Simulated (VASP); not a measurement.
A convergence study with VASP on HgS (zinc blende): a few settings are varied, all else stays as given below, so the limit is that of these other settings. The cell's lengths are 1 % over those of the tabulated start and one atom is moved, so it is off equilibrium.

```xyz
2
Lattice="0.0000 2.9543 2.9543 2.9543 0.0000 2.9543 2.9543 2.9543 0.0000" Properties=species:S:1:pos:R:3 pbc="T T T"
Hg     0.0000     0.0000     0.0000
S      1.5377     1.4771     1.4771
```

Level of theory: PBE GGA, VASP's PBE PAW potentials (set 64) (plane waves; VASP). The last row used: 550 eV cut-off, 7×7×7 Γ-centred mesh, Gaussian smearing of 0.050 eV, potentials Hg S.

| setting | E (eV/atom) | pressure (GPa) | electronic steps |
|---|---|---|---|
| ALGO = Normal, EDIFF = 1E-2 | -2.2641 | 0.61 | 8 |
| ALGO = Normal, EDIFF = 1E-3 | -2.2640 | 2.97 | 9 |
| ALGO = Normal, EDIFF = 1E-4 | -2.2640 | 2.81 | 10 |
| ALGO = Normal, EDIFF = 1E-5 | -2.2640 | 2.83 | 11 |
| ALGO = Normal, EDIFF = 1E-6 | -2.2640 | 2.73 | 17 |
| ALGO = Normal, EDIFF = 1E-7 | -2.2640 | 2.73 | 18 |
| ALGO = Normal, EDIFF = 1E-8 | -2.2640 | 2.72 | 21 |
| ALGO = Normal, EDIFF = 1E-9 | -2.2640 | 2.72 | 23 |
| ALGO = Fast, EDIFF = 1E-2 | -2.2639 | 2.85 | 8 |
| ALGO = Fast, EDIFF = 1E-3 | -2.2640 | 2.27 | 9 |
| ALGO = Fast, EDIFF = 1E-4 | -2.2640 | 2.62 | 11 |
| ALGO = Fast, EDIFF = 1E-5 | -2.2640 | 2.76 | 12 |
| ALGO = Fast, EDIFF = 1E-6 | -2.2640 | 2.72 | 13 |
| ALGO = Fast, EDIFF = 1E-7 | -2.2640 | 2.72 | 15 |
| ALGO = Fast, EDIFF = 1E-8 | -2.2640 | 2.72 | 17 |
| ALGO = Fast, EDIFF = 1E-9 | -2.2640 | 2.72 | 22 |
| ALGO = All, EDIFF = 1E-2 | -2.2639 | 2.51 | 10 |
| ALGO = All, EDIFF = 1E-3 | -2.2640 | 2.80 | 11 |
| ALGO = All, EDIFF = 1E-4 | -2.2640 | 2.70 | 12 |
| ALGO = All, EDIFF = 1E-5 | -2.2640 | 2.71 | 13 |
| ALGO = All, EDIFF = 1E-6 | -2.2640 | 2.72 | 15 |
| ALGO = All, EDIFF = 1E-7 | -2.2640 | 2.72 | 16 |
| ALGO = All, EDIFF = 1E-8 | -2.2640 | 2.72 | 18 |
| ALGO = All, EDIFF = 1E-9 | -2.2640 | 2.72 | 20 |

Left out are rungs that failed or repeat a setting and relaxations that didn't move; long series are thinned to 24 rows.

The compound is HgS in the zinc blende structure, metacinnabar; cinnabar is the stable form. The cell was not relaxed at this level, it is distorted from the ideal structure.
